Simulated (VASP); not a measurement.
OSZICAR of a VASP run on MgF2 (space group P4_2/mnm):

### OSZICAR
```
       N       E                     dE             d eps       ncg     rms          rms(c)
DAV:   1     0.162117923477E+03    0.16212E+03   -0.16264E+04  2224   0.122E+03
DAV:   2    -0.255019609983E+02   -0.18762E+03   -0.18248E+03  2572   0.297E+02
DAV:   3    -0.324540833299E+02   -0.69521E+01   -0.69362E+01  2352   0.610E+01
DAV:   4    -0.324911385056E+02   -0.37055E-01   -0.37046E-01  2272   0.512E+00
DAV:   5    -0.324913675526E+02   -0.22905E-03   -0.22904E-03  2316   0.395E-01    0.980E+00
DAV:   6    -0.299830237292E+02    0.25083E+01   -0.99730E+00  2288   0.239E+01    0.319E+00
DAV:   7    -0.300312528120E+02   -0.48229E-01   -0.15229E-01  2172   0.279E+00    0.202E+00
DAV:   8    -0.300917763381E+02   -0.60524E-01   -0.79124E-02  2200   0.302E+00    0.183E-01
DAV:   9    -0.300938188254E+02   -0.20425E-02   -0.57884E-03  2328   0.583E-01    0.845E-02
DAV:  10    -0.300941849544E+02   -0.36613E-03   -0.46609E-04  2188   0.187E-01    0.209E-02
DAV:  11    -0.300941901971E+02   -0.52427E-05   -0.10364E-04  2308   0.791E-02    0.161E-02
DAV:  12    -0.300941879296E+02    0.22675E-05   -0.38893E-05  2216   0.491E-02    0.380E-03
DAV:  13    -0.300941877513E+02    0.17827E-06   -0.12479E-06  1376   0.946E-03
   1 F= -.30094188E+02 E0= -.30094188E+02  d E =-.134391E-80
```

Q: Which electronic solver shows in the log?

A: It is blocked Davidson (ALGO = Normal, or the opening steps of other solvers). The INCAR had ALGO = Normal.

Q: Can the final energy be trusted as converged?

A: Self-consistency was reached. It stopped with EDIFF = 1E-6, NELM = 100 (revPBE GGA, plane waves, VASP's PBE PAW potentials (set 64)).

The structure comes from a computed database's MgF2 entry; how it stands against other phases isn't given here. The cell was not relaxed at this level.
